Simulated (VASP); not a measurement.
VASP runs on SrS (rock salt) share one base input (PBE GGA, plane waves, VASP's PBE PAW potentials (set 64)) and change the settings named in each case.

KPOINTS:
```
Automatic mesh
0
Gamma
7 7 7
0 0 0
```

**INCAR**
```
ALGO  =  Normal
EDIFF  =  1E-6
ENCUT  =  400
GGA  =  PE
ISIF  =  2
ISMEAR  =  0
LASPH  =  .TRUE.
LCHARG  =  .FALSE.
LMAXMIX  =  4
LREAL  =  .FALSE.
LWAVE  =  .FALSE.
NELM  =  100
PREC  =  Accurate
SIGMA  =  0.05
SYSTEM  =  SrS
```

**POSCAR**
```
SrS
4.2567830
  0.0000000000   0.7071067517   0.7071067517
  0.7071067517   0.0000000000   0.7071067517
  0.7071067517   0.7071067517   0.0000000000
Sr S
1 1
direct
  0.0000000000   0.0000000000   0.0000000000
  0.5000000000   0.5000000000   0.5000000000
```

POTCAR, in this order: Sr_sv S (PBE.64 set). Program: vasp_std.

```
change        pressure (GPa)  electronic steps
------------  --------------  ----------------
base run                1.07                13
EDIFF = 1E-2             [?]                 8
EDIFF = 1E-3            1.15                 9
EDIFF = 1E-4            1.10                11
EDIFF = 1E-5            1.07                12
EDIFF = 1E-8            1.07                16
```

Problem. Some entries are withheld; supply them.

Solution. 
- EDIFF = 1E-2, pressure (GPa): 1.79

Left out are runs that ran out of time, are held back, or changed the cell or the kind of run, fixed moments of cells without a moment, rows past the twelfth, gaps on odd meshes, pressures of charged cells and columns that move by less than the noise.

The compound is SrS in the rock salt structure. The cell was not relaxed at this level.
